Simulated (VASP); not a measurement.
The system is ThSi2.

```
CELL_PARAMETERS angstrom
4.02457 0.00000 0.00000
-2.01228 3.48538 0.00000
0.00000 0.00000 4.35765
ATOMIC_POSITIONS crystal
Th 0.00000 0.00000 0.00000
Si 0.33333 0.66667 0.50000
Si 0.66667 0.33333 0.50000
```

The cell comes from a database or a generator and needn't be the stable form of this composition.

| Item | Value |
| --- | --- |
| Program | VASP 6.6.1 |
| Task | relaxation of shape and atoms at fixed volume |
| Functional | PBE |
| Potentials or basis | VASP PAW PBE potentials, release 64 (Th, Si) |
| Cutoff | 600 eV |
| k mesh | 8 × 8 × 6 |
| Occupations | gaussian, width 0.05 eV |
| Spin | no spin polarisation |

At the start: pressure 0.4 GPa; volume 20.38 Å³/atom.

Question: How do energy, volume and symmetry change on relaxing?

Answer: Over 4 steps the energy falls by 27.6 meV/atom; space group P6/mmm (No. 191, to 0.05 Å).

The path:
```
step  energy change (eV)  largest force (eV/Å)  pressure (GPa)  volume (Å³)
   1              0.0000                0.0000            0.43        61.13
   2             -0.0770                0.0000            0.38        61.13
   3             -0.0826                0.0000            0.37        61.13
   4             -0.0827                0.0000            0.37        61.13
```

Final structure:
```
CELL_PARAMETERS angstrom
4.12652 0.00000 0.00000
-2.06326 3.57367 0.00000
0.00000 0.00000 4.14497
ATOMIC_POSITIONS crystal
Th 0.00000 0.00000 0.00000
Si 0.33333 0.66667 0.50000
Si 0.66667 0.33333 0.50000
```

Time and hardware: the PBE cell relaxation behind this (3 atoms in its input) needed 2.2 min of wall time on one MPI rank of Intel Xeon Platinum 8175M (Skylake/Cascade Lake). The command was `mpirun -np 1 vasp_std > vasp.out`. The host was shared, so the time is rough.
